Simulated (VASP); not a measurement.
VASP runs on Re3B (space group Cmcm) share one base input (LDA (Ceperley-Alder, Perdew-Zunger), plane waves, VASP's LDA PAW potentials (set 64)) and change the settings named in each case.

KPOINTS:
```
Automatic mesh
0
Gamma
5 5 2
0 0 0
```

INCAR:
```
ALGO  =  Normal
EDIFF  =  1E-6
ENCUT  =  400
ISIF  =  2
ISMEAR  =  -1
LASPH  =  T
LCHARG  =  F
LMAXMIX  =  6
LREAL  =  F
LWAVE  =  F
NELM  =  100
PREC  =  Accurate
SIGMA  =  0.1
SYSTEM  =  Re3B
```

**POSCAR**
```
Re3B
1.0
  1.4450000000  -4.6565000000   0.0000000000
  1.4450000000   4.6565000000   0.0000000000
  0.0000000000   0.0000000000   7.2580000000
B Re
2 6
Cart
  1.4450000000   2.2723720000   1.8145000000
  1.4450000000  -2.2723720000   5.4435000000
  1.4450000000  -0.6872994000   1.8145000000
  1.4450000000   0.6872994000   5.4435000000
  1.4450000000  -3.4039015000   0.4499960000
  1.4450000000   3.4039015000   4.0789960000
  1.4450000000   3.4039015000   6.8080040000
  1.4450000000  -3.4039015000   3.1790040000
```

POTCAR, in this order: B Re (LDA.64 set). Program: vasp_std.

```tsv
change	E(σ→0) (eV/atom)	pressure (GPa)	largest force (eV/Å)	−TS (eV)
base run	-12.4081	-4.36	0.371	-0.1151
GGA = PS, POTCAR B Re (PBE.64 set)	-12.0137	0.48	0.319	-0.1143
GGA_COMPAT = .FALSE., LNONCOLLINEAR = .TRUE., LSORBIT = .TRUE., MAGMOM = 0.0 0.0 0.0 0.0 0.0 0.0 0.0 0.0 0.0 0.0 0.0 0.0 0.0 0.0 0.0 0.0 0.0 0.0 0.0 0.0 0.0 0.0 0.0 0.0, program vasp_ncl	-12.6305	-4.24	0.360	-0.1173
KPOINTS 4×4×2 Γ-centred mesh	-12.3932	-4.01	0.371	-0.1754
```
 Energies of different potentials or functionals have different zeros.  Unless said otherwise, spin-orbit coupling is left out, though it shifts the bands of the heavy elements here. At 400 eV the pressure can carry a Pulay error.

Left out are runs that ran out of time, are held back, or changed the cell or the kind of run, fixed moments of cells without a moment, rows past the twelfth, gaps on odd meshes, pressures of charged cells and columns that move by less than the noise.

The structure comes from a measured Re3B entry of the Crystallography Open Database, whose conditions weren't checked. The cell was not relaxed at this level, forces remain on its atoms.
